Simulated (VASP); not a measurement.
# BSiCH₃BrF: screened Coulomb integrals of an active space by constrained RPA

BSiCH₃BrF, molecule in box, 8 atoms in the cell. PBE, constrained RPA for the effective Coulomb interaction; PAW potentials F_GW, B_GW, C_GW, Si_GW, Br_GW, H_GW (PBE set).

Room added around the molecule (Å): 8; Target states: HOMO-1 to LUMO+1; Empty bands asked for: 432; Cutoff of the response function (eV): 80.

## Input

INCAR.step1:
```
SYSTEM = SiBH3CBrF
ENCUT    = 490            ! plane-wave cutoff, eV
PREC     = Accurate       ! precision mode
ISMEAR   = -1             ! smearing method
SIGMA    = 0.02           ! smearing width, eV
LASPH    = .TRUE.         ! aspherical terms in the spheres
EDIFF    = 1E-7           ! SCF threshold, eV
GGA      = PE             ! functional
ALGO     = Normal         ! electronic algorithm
NELM     = 150            ! most SCF steps
LWAVE    = .TRUE.         ! write WAVECAR
LCHARG   = .FALSE.        ! write CHGCAR
```

INCAR.step2, as INCAR.step1 but for:
```
- NELM = 150
+ NELM = 40
+ NELMIN = 12
+ NBANDS = 446
+ LOPTICS = .TRUE.
```

INCAR.step3:
```
  ALGO = CRPA
  ENCUT = 490
  ENCUTGW = 80
  GGA = PE
  ISMEAR = -1
  LASPH = True
  LCHARG = False
  LOCALIZED_BASIS = BLOCH
  LWAVE = False
  NBANDS = 448
  NCRPA_BANDS = 13 14 15 16
  NTARGET_STATES = 13 14 15 16
  PREC = Accurate
  PRECFOCK = Fast
  SIGMA = 0.02
```

KPOINTS:
```
k-points
0
Gamma
  1 1 1
```

POSCAR:
```
SiBH3CBrF
1.0
   11.5300000000      0.0000000000      0.0000000000
    0.0000000000     10.3100000000      0.0000000000
    0.0000000000      0.0000000000     12.0900000000
F B C Si Br H
1 1 1 1 1 3
Direct
    0.4196964400      0.3878661500      0.6692762600
    0.4797051200      0.4124442300      0.5796484700
    0.5793668700      0.5021144600      0.5501778300
    0.4747528200      0.4669350200      0.4269272100
    0.3469384200      0.6121338500      0.3689205900
    0.6069210800      0.5867798200      0.5970843700
    0.6530615800      0.4548108600      0.5093176200
    0.5408759800      0.4181183300      0.3307237400
```

Commands (each step's output is kept before the next begins):
```
cat potpaw_PBE.64/F_GW/POTCAR potpaw_PBE.64/B_GW/POTCAR potpaw_PBE.64/C_GW/POTCAR potpaw_PBE.64/Si_GW/POTCAR potpaw_PBE.64/Br_GW/POTCAR potpaw_PBE.64/H_GW/POTCAR > POTCAR
cp INCAR.step1 INCAR
mpirun -np 4 vasp_std > vasp.out
cp INCAR.step2 INCAR
mpirun -np 4 vasp_std > vasp.out
cp INCAR.step3 INCAR
mpirun -np 4 vasp_std > vasp.out
```

## Result

- Screened Coulomb integral, mean over all pairs of target states (eV): 5.64
- Bare Coulomb integral, mean over all pairs (eV): 6.98
- Screened exchange between different states, mean (eV): 0.25
- Bare exchange between different states, mean (eV): 0.43

Target levels:

| Band | Energy (eV) | Occupation |
|---|---|---|
| 13 | -6.50 | 1.00 |
| 14 | -5.43 | 1.00 |
| 15 | -2.11 | 0.00 |
| 16 | -0.80 | 0.00 |

Screened density-density integrals (eV):

| Band | 13 | 14 | 15 | 16 |
|---|---|---|---|---|
| 13 | 6.38 | 5.65 | 5.57 | 4.97 |
| 14 | 5.65 | 6.72 | 6.13 | 5.32 |
| 15 | 5.57 | 6.13 | 6.49 | 5.13 |
| 16 | 4.97 | 5.32 | 5.13 | 5.10 |

Screened exchange integrals (eV):

| Band | 13 | 14 | 15 | 16 |
|---|---|---|---|---|
| 13 | 6.38 | 0.19 | 0.18 | 0.12 |
| 14 | 0.19 | 6.72 | 0.42 | 0.33 |
| 15 | 0.18 | 0.42 | 6.49 | 0.24 |
| 16 | 0.12 | 0.33 | 0.24 | 5.10 |

Bare density-density integrals (eV):

| Band | 13 | 14 | 15 | 16 |
|---|---|---|---|---|
| 13 | 8.23 | 6.95 | 6.75 | 5.71 |
| 14 | 6.95 | 8.87 | 7.99 | 6.48 |
| 15 | 6.75 | 7.99 | 8.47 | 6.12 |
| 16 | 5.71 | 6.48 | 6.12 | 6.08 |

VASP 6.6.1 took 187 s on 4 cores (Intel Xeon 6975P-C (Granite Rapids)), a shared host.
